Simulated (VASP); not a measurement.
Input:

```yaml
crystal:
  lattice:
    - [5.83734, 0.00000, 0.00000]
    - [0.00000, 5.83734, 0.00000]
    - [0.00000, 0.00000, 5.83734]
  atoms:
    - { symbol: Cs, position: [0.00000, 0.00000, 0.00000] }
    - { symbol: Sn, position: [0.50000, 0.50000, 0.50000] }
    - { symbol: Br, position: [0.50000, 0.00000, 0.50000] }
    - { symbol: Br, position: [0.00000, 0.50000, 0.50000] }
    - { symbol: Br, position: [0.50000, 0.50000, 0.00000] }
```

Method: r2SCAN meta-GGA, VASP's PBE PAW potentials (set 64) (plane waves; VASP). Numerical set-up: 400 eV cut-off, 5×5×5 Γ-centred mesh, tetrahedra with Blöchl corrections, potentials Cs_sv Sn_d Br.

The cores are frozen, which limits the accuracy of field gradients.

**Question.** Give the principal components of the electric field gradient (V/Å²) and the asymmetry η at each nucleus.

**Answer.** 
```
atom     Vxx     Vyy    Vzz     η
----  ------  ------  -----  ----
Cs1      0.0     0.0    0.0     -
Sn2      0.0     0.0    0.0     -
Br3   -115.2  -115.2  230.5  0.00
Br4   -115.2  -115.2  230.5  0.00
Br5   -115.2  -115.2  230.5  0.00
```

The structure comes from a computed database's CsSnBr3 entry (Pm-3m); how it stands against other phases isn't given here. It was relaxed first.
